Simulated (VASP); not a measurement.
# CuPt under strain

How does the pressure of CuPt answer to a change of volume? The bands are shown for each cell. All runs use LDA. Left out of this account: 1 further run (fields: a reference on another mesh). The start is a computed cell from the Materials Project.

Main program and level: VASP 6.6.1; LDA; plane waves and PAW (Cu, Pt).

Most raw output is cut from this account.

### Step 1. Starting point

The structure is trigonal, space group R-3m (No. 166). The conventional cell has a = 2.725 Å, b = 2.725 Å, c = 12.733 Å, α = 90.00°, β = 90.00°, γ = 120.00°. Cu has 6 Pt at 2.64 Å and 6 Cu at 2.72 Å nearest. Nearest to Pt lie 6 Cu at 2.64 Å and 6 Pt at 2.72 Å. Farther neighbours are not listed.

Structure file:

```xyz
2
Lattice="1.3623 2.3596 0.0000 -1.3623 2.3596 0.0000 0.0000 -1.5730 4.2445" Properties=species:S:1:pos:R:3 pbc="T T T"
Cu    0.0000    0.0000    0.0000
Pt    0.0000    1.5730    2.1222
```

### Step 2. Bands, cell as listed

Levels along the symmetry lines show where the bands peak and cross; KPOINTS_OPT computes them in the converged potential. LDA, the lowest rung, knows the local density alone.

Contents of INCAR:

```
SYSTEM = CuPt
PREC = Accurate
ENCUT = 400
EDIFF = 1E-06
NELM = 100
ISMEAR = -1
SIGMA = 0.05
LREAL = .FALSE.
ALGO = Normal
GGA = CA
NBANDS = 22
LASPH = .TRUE.
LORBIT = 11
LWAVE = .FALSE.
LCHARG = .FALSE.
KPAR = 2
```

Contents of POSCAR:

```
CuPt
1.0
    1.3622969706      2.3595675680      0.0000000000
   -1.3622969706      2.3595675680      0.0000000000
    0.0000000000     -1.5730450453      4.2444549900
Cu Pt
1 1
Direct
    0.0000000000      0.0000000000      0.0000000000
    0.5000000000      0.5000000000      0.5000000000
```

Contents of KPOINTS:

```
Automatic mesh
0
Gamma
16 16 16
0 0 0
```

Contents of KPOINTS_OPT:

```
Line mode
16
Line-mode
Reciprocal
  0.00000000   0.00000000   0.00000000 GAMMA
  0.00000000   0.50000000   0.00000000 L

  0.00000000   0.50000000   0.00000000 L
 -0.37911770   0.31044115   0.18955885 B1

 -0.31044115   0.31044115   0.50000000 B
  0.00000000   0.00000000   0.50000000 Z

  0.00000000   0.00000000   0.50000000 Z
  0.00000000   0.00000000   0.00000000 GAMMA

  0.00000000   0.00000000   0.00000000 GAMMA
 -0.34477942   0.34477942   0.00000000 X

 -0.34477942   0.31044115   0.34477942 Q
 -0.50000000   0.00000000   0.50000000 F

 -0.50000000   0.00000000   0.50000000 F
 -0.46566173   0.00000000   0.65522058 P1

 -0.46566173   0.00000000   0.65522058 P1
  0.00000000   0.00000000   0.50000000 Z

  0.00000000   0.50000000   0.00000000 L
  0.00000000   0.46566173   0.34477942 P
```

Potentials, in the order of the species: Cu and Pt (LDA family, release 64).

The run is started by

```console
$ mpirun -np 2 vasp_std
```

Wall time 2 min (2 MPI ranks of Intel Xeon Platinum 8488C (Sapphire Rapids), shared host); peak memory 0.68 GiB; 4 min of CPU time.

This run has no spin polarisation. Its electron count is odd, so without a moment it is a metal by construction. Spin-orbit coupling is off here; with elements this heavy it splits and shifts levels by tenths of an eV or more. The cell is typed on its shortest vectors, so the axes of tensors and the coordinates of k-points follow the printed cell and not the standard setting. At this level the cell is under a tension of 9.1 GPa, so at these settings it is away from equilibrium.

Numbers from this step:

* SCF cycles: 13
* electrons: 21
* bands: 22
* irreducible k-points: 417
* symmetry operations: 12
* free energy (TOTEN): -12.49 eV
* energy at zero smearing: -12.48 eV
* Fermi energy: 9.035 eV
* pressure: -9.090 GPa
* metallic: yes

The electronic bands at the labelled points (eV, zero at the Fermi level; # counts the bands kept):

| point | #7 | #8 | #9 | #10 | #11 | #12 | #13 | #14 |
| --- | --- | --- | --- | --- | --- | --- | --- | --- |
| Γ | -2.56 | -1.71 | -1.71 | -0.28 | -0.28 | 0.00 | 5.96 | 15.45 |
| 0.47 of the way | -2.41 | -2.29 | -1.85 | -1.33 | -0.77 | 3.64 | 6.99 | 11.35 |
| L | -2.11 | -1.83 | -1.39 | 0.56 | 0.99 | 3.47 | 6.49 | 8.82 |
| 0.47 of the way | -1.88 | -1.63 | -1.17 | -0.88 | 2.66 | 3.48 | 7.77 | 9.04 |
| B1 | -1.85 | -1.74 | -1.18 | -0.50 | 3.81 | 4.35 | 5.92 | 5.92 |
| jump to B | -1.85 | -1.74 | -1.18 | -0.50 | 3.81 | 4.35 | 5.92 | 5.92 |
| 0.47 of the way | -2.05 | -1.77 | -1.66 | -0.80 | -0.30 | 0.21 | 10.52 | 11.25 |
| Z | -2.39 | -2.39 | -1.90 | -1.90 | -0.96 | -0.96 | 12.57 | 15.85 |
| 0.47 of the way | -2.57 | -2.11 | -1.83 | -1.83 | -0.61 | -0.61 | 9.18 | 15.68 |
| Γ | -2.56 | -1.71 | -1.71 | -0.28 | -0.28 | 0.00 | 5.96 | 15.45 |
| 0.47 of the way | -2.23 | -2.03 | -2.03 | -0.88 | -0.52 | 5.21 | 6.35 | 11.38 |
| X | -1.89 | -1.65 | -1.23 | -0.58 | 3.91 | 4.13 | 5.64 | 7.55 |
| jump to Q | -1.89 | -1.65 | -1.23 | -0.58 | 3.91 | 4.13 | 5.64 | 7.55 |
| 0.47 of the way | -1.70 | -1.12 | -1.11 | -0.26 | 1.76 | 4.43 | 5.06 | 7.77 |
| F | -1.06 | -0.57 | -0.41 | -0.12 | 0.59 | 1.92 | 5.23 | 8.55 |
| 0.47 of the way | -1.35 | -0.67 | -0.47 | 0.26 | 0.57 | 1.74 | 5.20 | 8.88 |
| P1 | -1.41 | -1.00 | -0.67 | 0.50 | 0.82 | 1.51 | 5.11 | 9.87 |
| 0.47 of the way | -2.41 | -1.94 | -1.72 | -1.28 | -0.77 | 0.03 | 10.56 | 14.51 |
| Z | -2.39 | -2.39 | -1.90 | -1.90 | -0.96 | -0.96 | 12.57 | 15.85 |
| jump to L | -2.11 | -1.83 | -1.39 | 0.56 | 0.99 | 3.47 | 6.49 | 8.82 |
| 0.47 of the way | -2.16 | -1.40 | -1.31 | 0.55 | 0.97 | 3.01 | 5.60 | 9.97 |
| P | -1.41 | -1.00 | -0.67 | 0.50 | 0.82 | 1.51 | 5.11 | 9.87 |

Of the projections kept (Cu, Pt), the largest for each band there; the rest of the weight can lie on other orbitals:

| point | #7 | #8 | #9 | #10 | #11 | #12 | #13 | #14 |
| --- | --- | --- | --- | --- | --- | --- | --- | --- |
| Γ | Cu 0.82 | Cu 0.78 | Cu 0.78 | Pt 0.72 | Pt 0.72 | Pt 0.61 | Pt 0.59 | Cu 1.00 |
| L | Cu 0.99 | Pt 0.98 | Cu 1.00 | Pt 1.00 | Cu 0.67 | Pt 0.79 | Pt 0.54 | Pt 0.73 |
| B1 | Cu 0.80 | Cu 0.68 | Cu 0.84 | Pt 0.55 | Cu 0.68 | Pt 0.66 | Cu 0.58 | Pt 0.80 |
| B | Cu 0.80 | Cu 0.68 | Cu 0.84 | Pt 0.55 | Cu 0.68 | Pt 0.66 | Cu 0.58 | Pt 0.80 |
| Z | Cu 1.00 | Cu 1.00 | Cu 1.00 | Cu 1.00 | Pt 1.00 | Pt 1.00 | Cu 0.50 | Pt 0.59 |
| Γ | Cu 0.82 | Cu 0.78 | Cu 0.78 | Pt 0.72 | Pt 0.72 | Pt 0.61 | Pt 0.59 | Cu 1.00 |

There is no gap at this level.

### Step 3. Bands, volume times 1.04

The cell is expanded evenly, with fractional positions held.

INCAR is that of step 2.

Contents of POSCAR:

```
CuPt
1.0
    1.3802239866      2.3906180705      0.0000000000
   -1.3802239866      2.3906180705      0.0000000000
    0.0000000000     -1.5937453803      4.3003094872
Cu Pt
1 1
Direct
    0.0000000000      0.0000000000      0.0000000000
    0.5000000000      0.5000000000      0.5000000000
```

KPOINTS is that of step 2.

KPOINTS_OPT is that of step 2.

The run is started by

```console
$ mpirun -np 2 vasp_std
```

It took 1.8 min on 2 MPI ranks; peak memory 0.69 GiB.

Numbers from this step:

* SCF cycles: 12
* free energy (TOTEN): -12.40 eV
* energy at zero smearing: -12.40 eV
* Fermi energy: 8.416 eV
* pressure: -16.36 GPa

The electronic bands at the labelled points (eV, zero at the Fermi level; # counts the bands kept):

| point | #7 | #8 | #9 | #10 | #11 | #12 | #13 | #14 |
| --- | --- | --- | --- | --- | --- | --- | --- | --- |
| Γ | -2.42 | -1.62 | -1.62 | -0.28 | -0.28 | 0.12 | 5.69 | 15.47 |
| 0.53 of the way | -2.33 | -2.02 | -1.62 | -1.08 | -0.83 | 3.88 | 7.21 | 9.92 |
| L | -2.00 | -1.72 | -1.32 | 0.50 | 0.98 | 3.34 | 6.36 | 8.52 |
| 0.53 of the way | -1.76 | -1.55 | -1.03 | -0.96 | 2.81 | 3.38 | 7.77 | 8.82 |
| B1 | -1.75 | -1.65 | -1.12 | -0.48 | 3.78 | 4.24 | 5.69 | 5.72 |
| jump to B | -1.75 | -1.65 | -1.12 | -0.48 | 3.78 | 4.24 | 5.69 | 5.72 |
| 0.47 of the way | -1.93 | -1.67 | -1.57 | -0.76 | -0.29 | 0.21 | 10.30 | 10.96 |
| Z | -2.26 | -2.26 | -1.79 | -1.79 | -0.92 | -0.92 | 12.37 | 15.39 |
| 0.47 of the way | -2.43 | -1.97 | -1.74 | -1.74 | -0.59 | -0.59 | 8.92 | 15.70 |
| Γ | -2.42 | -1.62 | -1.62 | -0.28 | -0.28 | 0.12 | 5.69 | 15.47 |
| 0.47 of the way | -2.10 | -1.92 | -1.92 | -0.84 | -0.50 | 5.09 | 6.11 | 11.09 |
| X | -1.79 | -1.56 | -1.17 | -0.56 | 3.87 | 4.01 | 5.42 | 7.33 |
| jump to Q | -1.79 | -1.56 | -1.17 | -0.56 | 3.87 | 4.01 | 5.42 | 7.33 |
| 0.47 of the way | -1.60 | -1.07 | -1.05 | -0.26 | 1.78 | 4.32 | 4.83 | 7.51 |
| F | -1.01 | -0.42 | -0.40 | -0.13 | 0.53 | 1.97 | 4.97 | 8.19 |
| 0.47 of the way | -1.26 | -0.61 | -0.45 | 0.29 | 0.51 | 1.78 | 4.95 | 8.53 |
| P1 | -1.34 | -0.93 | -0.64 | 0.46 | 0.85 | 1.52 | 4.87 | 9.52 |
| 0.47 of the way | -2.27 | -1.83 | -1.62 | -1.21 | -0.73 | 0.03 | 10.31 | 14.26 |
| Z | -2.26 | -2.26 | -1.79 | -1.79 | -0.92 | -0.92 | 12.37 | 15.39 |
| jump to L | -2.00 | -1.72 | -1.32 | 0.50 | 0.98 | 3.34 | 6.36 | 8.52 |
| 0.47 of the way | -2.03 | -1.33 | -1.24 | 0.49 | 0.97 | 2.92 | 5.40 | 9.69 |
| P | -1.34 | -0.93 | -0.64 | 0.46 | 0.85 | 1.52 | 4.87 | 9.52 |

Of the projections kept (Cu, Pt), the largest for each band there; the rest of the weight can lie on other orbitals:

| point | #7 | #8 | #9 | #10 | #11 | #12 | #13 | #14 |
| --- | --- | --- | --- | --- | --- | --- | --- | --- |
| Γ | Cu 0.82 | Cu 0.78 | Cu 0.78 | Pt 0.72 | Pt 0.72 | Pt 0.61 | Pt 0.59 | Cu 1.00 |
| L | Cu 0.99 | Pt 0.98 | Cu 1.00 | Pt 1.00 | Cu 0.68 | Pt 0.80 | Pt 0.54 | Pt 0.72 |
| B1 | Cu 0.80 | Cu 0.68 | Cu 0.84 | Pt 0.56 | Cu 0.67 | Pt 0.68 | Cu 0.58 | Pt 0.80 |
| B | Cu 0.80 | Cu 0.68 | Cu 0.84 | Pt 0.56 | Cu 0.67 | Pt 0.68 | Cu 0.58 | Pt 0.80 |
| Z | Cu 1.00 | Cu 1.00 | Cu 1.00 | Cu 1.00 | Pt 1.00 | Pt 1.00 | Pt 0.52 | Pt 0.58 |
| Γ | Cu 0.82 | Cu 0.78 | Cu 0.78 | Pt 0.72 | Pt 0.72 | Pt 0.61 | Pt 0.59 | Cu 1.00 |

 The pressure is -16.36 GPa.

Between step 2 and this run (cell volume +4.0 %) the value for the pressure moves from -9.09 GPa to -16.4 GPa.

### Step 4. Bands, volume times 1.08

INCAR is that of step 3.

Contents of POSCAR:

```
CuPt
1.0
    1.3976970312      2.4208822715      0.0000000000
   -1.3976970312      2.4208822715      0.0000000000
    0.0000000000     -1.6139215143      4.3547495638
Cu Pt
1 1
Direct
    0.0000000000      0.0000000000      0.0000000000
    0.5000000000      0.5000000000      0.5000000000
```

KPOINTS is that of step 3.

KPOINTS_OPT is that of step 3.

The run is started by

```console
$ mpirun -np 2 vasp_std
```

Wall time 1.8 min (2 MPI ranks); peak memory 0.7 GiB.

This step gave:

- free energy (TOTEN): -12.28 eV
- energy at zero smearing: -12.27 eV
- Fermi energy: 7.846 eV
- pressure: -21.54 GPa

Electronic bands along the path, in eV, zero at the Fermi level; # counts the bands kept:

| point | #7 | #8 | #9 | #10 | #11 | #12 | #13 | #14 |
| --- | --- | --- | --- | --- | --- | --- | --- | --- |
| Γ | -2.29 | -1.54 | -1.54 | -0.27 | -0.27 | 0.24 | 5.44 | 15.48 |
| 0.53 of the way | -2.21 | -1.91 | -1.54 | -1.03 | -0.79 | 3.77 | 7.00 | 9.69 |
| L | -1.89 | -1.63 | -1.26 | 0.46 | 0.96 | 3.21 | 6.23 | 8.24 |
| 0.53 of the way | -1.67 | -1.47 | -0.99 | -0.91 | 2.72 | 3.26 | 7.59 | 8.57 |
| B1 | -1.66 | -1.56 | -1.07 | -0.46 | 3.75 | 4.12 | 5.48 | 5.54 |
| jump to B | -1.66 | -1.56 | -1.07 | -0.46 | 3.75 | 4.12 | 5.48 | 5.54 |
| 0.53 of the way | -1.83 | -1.64 | -1.58 | -1.25 | -0.44 | 0.00 | 11.14 | 11.71 |
| Z | -2.15 | -2.15 | -1.70 | -1.70 | -0.87 | -0.87 | 12.17 | 14.96 |
| 0.47 of the way | -2.30 | -1.84 | -1.65 | -1.65 | -0.57 | -0.57 | 8.67 | 15.69 |
| Γ | -2.29 | -1.54 | -1.54 | -0.27 | -0.27 | 0.24 | 5.44 | 15.48 |
| 0.47 of the way | -1.99 | -1.82 | -1.82 | -0.80 | -0.48 | 4.98 | 5.89 | 10.81 |
| X | -1.69 | -1.48 | -1.12 | -0.54 | 3.83 | 3.90 | 5.22 | 7.13 |
| jump to Q | -1.69 | -1.48 | -1.12 | -0.54 | 3.83 | 3.90 | 5.22 | 7.13 |
| 0.47 of the way | -1.51 | -1.02 | -1.00 | -0.26 | 1.79 | 4.22 | 4.62 | 7.26 |
| F | -0.97 | -0.39 | -0.29 | -0.14 | 0.48 | 2.01 | 4.73 | 7.86 |
| 0.53 of the way | -1.24 | -0.59 | -0.46 | 0.42 | 0.46 | 1.77 | 4.71 | 8.29 |
| P1 | -1.28 | -0.88 | -0.62 | 0.41 | 0.88 | 1.53 | 4.65 | 9.20 |
| 0.53 of the way | -2.13 | -1.87 | -1.80 | -1.26 | -0.72 | -0.13 | 11.16 | 13.79 |
| Z | -2.15 | -2.15 | -1.70 | -1.70 | -0.87 | -0.87 | 12.17 | 14.96 |
| jump to L | -1.89 | -1.63 | -1.26 | 0.46 | 0.96 | 3.21 | 6.23 | 8.24 |
| 0.47 of the way | -1.92 | -1.27 | -1.17 | 0.45 | 0.96 | 2.84 | 5.22 | 9.43 |
| P | -1.28 | -0.88 | -0.62 | 0.41 | 0.88 | 1.53 | 4.65 | 9.20 |

Of the projections kept (Cu, Pt), the largest for each band there; the rest of the weight can lie on other orbitals:

| point | #7 | #8 | #9 | #10 | #11 | #12 | #13 | #14 |
| --- | --- | --- | --- | --- | --- | --- | --- | --- |
| Γ | Cu 0.82 | Cu 0.78 | Cu 0.78 | Pt 0.72 | Pt 0.72 | Pt 0.61 | Pt 0.59 | Cu 1.00 |
| L | Cu 0.99 | Pt 0.98 | Cu 1.00 | Pt 1.00 | Cu 0.69 | Pt 0.81 | Pt 0.54 | Pt 0.72 |
| B1 | Cu 0.80 | Cu 0.68 | Cu 0.83 | Pt 0.56 | Cu 0.67 | Pt 0.69 | Cu 0.58 | Pt 0.80 |
| B | Cu 0.80 | Cu 0.68 | Cu 0.83 | Pt 0.56 | Cu 0.67 | Pt 0.69 | Cu 0.58 | Pt 0.80 |
| Z | Cu 1.00 | Cu 1.00 | Cu 1.00 | Cu 1.00 | Pt 1.00 | Pt 1.00 | Pt 0.53 | Pt 0.57 |
| Γ | Cu 0.82 | Cu 0.78 | Cu 0.78 | Pt 0.72 | Pt 0.72 | Pt 0.61 | Pt 0.59 | Cu 1.00 |

 The pressure is -21.54 GPa.

For the pressure, step 2 gave -9.09 GPa; this run, with cell volume +8.0 %, gives -21.5 GPa.

### Step 5. Bands, sheared, principal strains -3.7, -0.3, +4.2 %

The cell is sheared at fixed volume, which lowers its symmetry.

INCAR is that of step 4.

Contents of POSCAR:

```
CuPt
1.0
    1.4622910000      2.3446650000      0.0309260000
   -1.3243050000      2.2649990000     -0.0074480000
    0.0137850000     -1.5154370000      4.2452980000
Cu Pt
1 1
Direct
    0.0000000000      0.0000000000      0.0000000000
    0.5000000000      0.5000000000      0.5000000000
```

KPOINTS is that of step 4.

Contents of KPOINTS_OPT:

```
Line mode
16
Line-mode
Reciprocal
  0.00000000   0.00000000  -0.50000000 X
  0.00000000   0.00000000   0.00000000 GAMMA

  0.00000000   0.00000000   0.00000000 GAMMA
  0.50000000   0.00000000   0.00000000 Y

  0.50000000   0.00000000  -0.50000000 L
  0.00000000   0.00000000   0.00000000 GAMMA

  0.00000000   0.00000000   0.00000000 GAMMA
 -0.50000000  -0.50000000   0.50000000 Z

 -0.50000000  -0.50000000   0.00000000 N
  0.00000000   0.00000000   0.00000000 GAMMA

  0.00000000   0.00000000   0.00000000 GAMMA
  0.00000000  -0.50000000   0.50000000 M

  0.00000000  -0.50000000   0.00000000 R
  0.00000000   0.00000000   0.00000000 GAMMA
```

The run is started by

```console
$ mpirun -np 2 vasp_std
```

Wall time 6.2 min (2 MPI ranks); peak memory 2.5 GiB; 12 min of CPU time.

The path and its labels are those of the sheared lattice, so a letter need not mean the same point as in the unstrained cell.

Numbers from this step:

- irreducible k-points: 2052
- symmetry operations: 2
- free energy (TOTEN): -12.44 eV
- energy at zero smearing: -12.43 eV
- Fermi energy: 9.049 eV
- pressure: -8.523 GPa

Electronic bands along the path, in eV, zero at the Fermi level; # counts the bands kept:

| point | #8 | #9 | #10 | #11 | #12 | #13 |
| --- | --- | --- | --- | --- | --- | --- |
| X | -2.21 | -1.96 | -1.85 | -1.17 | -0.76 | 12.50 |
| 0.47 of the way | -2.14 | -1.99 | -1.68 | -0.73 | -0.49 | 9.12 |
| Γ | -1.91 | -1.51 | -0.35 | -0.22 | -0.03 | 5.90 |
| 0.47 of the way | -2.08 | -1.84 | -1.09 | -0.63 | 3.56 | 6.70 |
| Y | -1.43 | -1.42 | 0.43 | 0.53 | 3.07 | 6.31 |
| jump to L | -0.84 | -0.32 | -0.17 | 0.46 | 1.19 | 4.75 |
| 0.47 of the way | -1.83 | -1.46 | -1.07 | -0.28 | 2.21 | 8.50 |
| Γ | -1.91 | -1.51 | -0.35 | -0.22 | -0.03 | 5.90 |
| 0.53 of the way | -2.25 | -1.77 | -1.29 | -0.98 | 4.06 | 7.52 |
| Z | -2.06 | -1.39 | 0.56 | 1.32 | 3.78 | 6.72 |
| jump to N | -0.50 | -0.34 | -0.17 | 0.67 | 2.32 | 5.65 |
| 0.47 of the way | -2.07 | -1.54 | -1.49 | -0.44 | 2.66 | 8.62 |
| Γ | -1.91 | -1.51 | -0.35 | -0.22 | -0.03 | 5.90 |
| 0.53 of the way | -2.03 | -1.48 | -1.46 | -0.39 | 2.66 | 8.48 |
| M | -0.48 | -0.47 | -0.21 | 0.61 | 2.29 | 5.45 |
| jump to R | -1.97 | -1.41 | 0.47 | 1.23 | 3.72 | 6.47 |
| 0.47 of the way | -2.19 | -1.76 | -1.25 | -0.94 | 3.90 | 7.57 |
| Γ | -1.91 | -1.51 | -0.35 | -0.22 | -0.03 | 5.90 |

Of the projections kept (Cu, Pt), the largest for each band there; the rest of the weight can lie on other orbitals:

| point | #8 | #9 | #10 | #11 | #12 | #13 |
| --- | --- | --- | --- | --- | --- | --- |
| X | Cu 1.00 | Cu 1.00 | Cu 1.00 | Pt 0.99 | Pt 1.00 | Pt 0.51 |
| Γ | Cu 0.81 | Cu 0.71 | Pt 0.68 | Pt 0.76 | Pt 0.61 | Pt 0.59 |
| Y | Cu 1.00 | Pt 0.99 | Pt 1.00 | Cu 0.73 | Pt 0.84 | Pt 0.54 |
| L | Pt 0.58 | Pt 0.63 | Pt 0.55 | Pt 0.98 | Pt 0.65 | Pt 0.67 |
| Γ | Cu 0.81 | Cu 0.71 | Pt 0.68 | Pt 0.76 | Pt 0.61 | Pt 0.59 |
| Z | Pt 0.98 | Cu 1.00 | Pt 1.00 | Cu 0.63 | Pt 0.75 | Pt 0.54 |

 The pressure is -8.52 GPa, and the symmetry operations fall from 12 to 2.

### Step 6. Bands, volume times 0.96

The cell is compressed evenly, with fractional positions held.

INCAR is that of step 5.

Contents of POSCAR:

```
CuPt
1.0
    1.3438852951      2.3276776106      0.0000000000
   -1.3438852951      2.3276776106      0.0000000000
    0.0000000000     -1.5517850737      4.1870904581
Cu Pt
1 1
Direct
    0.0000000000      0.0000000000      0.0000000000
    0.5000000000      0.5000000000      0.5000000000
```

KPOINTS is that of step 5.

Contents of KPOINTS_OPT:

```
Line mode
16
Line-mode
Reciprocal
  0.00000000   0.00000000   0.00000000 GAMMA
  0.00000000   0.50000000   0.00000000 L

  0.00000000   0.50000000   0.00000000 L
 -0.37911770   0.31044115   0.18955885 B1

 -0.31044115   0.31044115   0.50000000 B
  0.00000000   0.00000000   0.50000000 Z

  0.00000000   0.00000000   0.50000000 Z
  0.00000000   0.00000000   0.00000000 GAMMA

  0.00000000   0.00000000   0.00000000 GAMMA
 -0.34477942   0.34477942   0.00000000 X

 -0.34477942   0.31044115   0.34477942 Q
 -0.50000000   0.00000000   0.50000000 F

 -0.50000000   0.00000000   0.50000000 F
 -0.46566173   0.00000000   0.65522058 P1

 -0.46566173   0.00000000   0.65522058 P1
  0.00000000   0.00000000   0.50000000 Z

  0.00000000   0.50000000   0.00000000 L
  0.00000000   0.46566173   0.34477942 P
```

The run is started by

```console
$ mpirun -np 2 vasp_std
```

The job ended after 1.9 min (2 MPI ranks; peak memory 0.66 GiB; 3.8 min of CPU time).

This step gave:

```
SCF cycles              : 13
irreducible k-points    : 417
symmetry operations     : 12
free energy (TOTEN)     : -12.52 eV
energy at zero smearing : -12.51 eV
Fermi energy            : 9.710 eV
pressure                : 0.008114 GPa
```

The electronic bands at the labelled points (eV, zero at the Fermi level; # counts the bands kept):

| point | #7 | #8 | #9 | #10 | #11 | #12 | #13 | #14 |
| --- | --- | --- | --- | --- | --- | --- | --- | --- |
| Γ | -2.73 | -1.81 | -1.81 | -0.28 | -0.28 | -0.12 | 6.25 | 15.40 |
| 0.53 of the way | -2.63 | -2.27 | -1.82 | -1.20 | -0.92 | 4.12 | 7.69 | 10.44 |
| L | -2.25 | -1.95 | -1.47 | 0.62 | 1.01 | 3.62 | 6.64 | 9.15 |
| 0.53 of the way | -1.98 | -1.75 | -1.15 | -1.07 | 3.01 | 3.63 | 8.16 | 9.37 |
| B1 | -1.97 | -1.85 | -1.24 | -0.52 | 3.85 | 4.48 | 6.14 | 6.16 |
| jump to B | -1.97 | -1.85 | -1.24 | -0.52 | 3.85 | 4.48 | 6.14 | 6.16 |
| 0.53 of the way | -2.17 | -1.93 | -1.88 | -1.49 | -0.50 | -0.02 | 11.84 | 12.64 |
| Z | -2.54 | -2.54 | -2.01 | -2.01 | -1.02 | -1.02 | 12.77 | 15.88 |
| 0.47 of the way | -2.73 | -2.27 | -1.94 | -1.94 | -0.64 | -0.64 | 9.46 | 15.65 |
| Γ | -2.73 | -1.81 | -1.81 | -0.28 | -0.28 | -0.12 | 6.25 | 15.40 |
| 0.47 of the way | -2.37 | -2.16 | -2.15 | -0.93 | -0.55 | 5.34 | 6.61 | 11.69 |
| X | -2.01 | -1.75 | -1.30 | -0.61 | 3.96 | 4.24 | 5.87 | 7.79 |
| jump to Q | -2.01 | -1.75 | -1.30 | -0.61 | 3.96 | 4.24 | 5.87 | 7.79 |
| 0.47 of the way | -1.81 | -1.18 | -1.18 | -0.27 | 1.74 | 4.55 | 5.31 | 8.03 |
| F | -1.12 | -0.72 | -0.43 | -0.12 | 0.65 | 1.87 | 5.51 | 8.94 |
| 0.47 of the way | -1.46 | -0.75 | -0.49 | 0.23 | 0.63 | 1.70 | 5.48 | 9.26 |
| P1 | -1.49 | -1.07 | -0.71 | 0.56 | 0.79 | 1.50 | 5.37 | 10.24 |
| 0.47 of the way | -2.56 | -2.05 | -1.83 | -1.37 | -0.81 | 0.02 | 10.83 | 14.76 |
| Z | -2.54 | -2.54 | -2.01 | -2.01 | -1.02 | -1.02 | 12.77 | 15.88 |
| jump to L | -2.25 | -1.95 | -1.47 | 0.62 | 1.01 | 3.62 | 6.64 | 9.15 |
| 0.47 of the way | -2.30 | -1.47 | -1.39 | 0.61 | 0.98 | 3.09 | 5.81 | 10.27 |
| P | -1.49 | -1.07 | -0.71 | 0.56 | 0.79 | 1.50 | 5.37 | 10.24 |

Of the projections kept (Cu, Pt), the largest for each band there; the rest of the weight can lie on other orbitals:

| point | #7 | #8 | #9 | #10 | #11 | #12 | #13 | #14 |
| --- | --- | --- | --- | --- | --- | --- | --- | --- |
| Γ | Cu 0.82 | Cu 0.78 | Cu 0.78 | Pt 0.72 | Pt 0.72 | Pt 0.61 | Pt 0.59 | Cu 1.00 |
| L | Cu 0.99 | Pt 0.98 | Cu 1.00 | Pt 1.00 | Cu 0.66 | Pt 0.78 | Pt 0.55 | Pt 0.73 |
| B1 | Cu 0.80 | Cu 0.68 | Cu 0.84 | Pt 0.55 | Cu 0.68 | Pt 0.65 | Pt 0.80 | Cu 0.57 |
| B | Cu 0.80 | Cu 0.68 | Cu 0.84 | Pt 0.55 | Cu 0.68 | Pt 0.65 | Pt 0.80 | Cu 0.57 |
| Z | Cu 1.00 | Cu 1.00 | Cu 1.00 | Cu 1.00 | Pt 1.00 | Pt 1.00 | Cu 0.51 | Cu 0.99 |
| Γ | Cu 0.82 | Cu 0.78 | Cu 0.78 | Pt 0.72 | Pt 0.72 | Pt 0.61 | Pt 0.59 | Cu 1.00 |

 The pressure is 0.01 GPa.

Between step 2 and this run (cell volume -4.0 %) the value for the pressure moves from -9.09 GPa to 0.00811 GPa.

[end of part 1 of 2]

[Lines on the potential files, build, host, timing and source positions are cut from VASP's logs without a mark.]

[Logs are printed without paths, hosts, clocks, repeated set-up lines and the standing remarks that a program may print on its own settings, such as how far it seeks lower states.]

[Hosts, paths, dates, database ids (printed as entryN), source tags and the programs' standing remarks are cut or masked in the printed files.]

[A measured line is paired with the nearest computed mode of its activity, which favours agreement.]

[In band tables of VASP the shares of atoms and orbitals are scaled to a sum of 1 inside the atoms' spheres.]
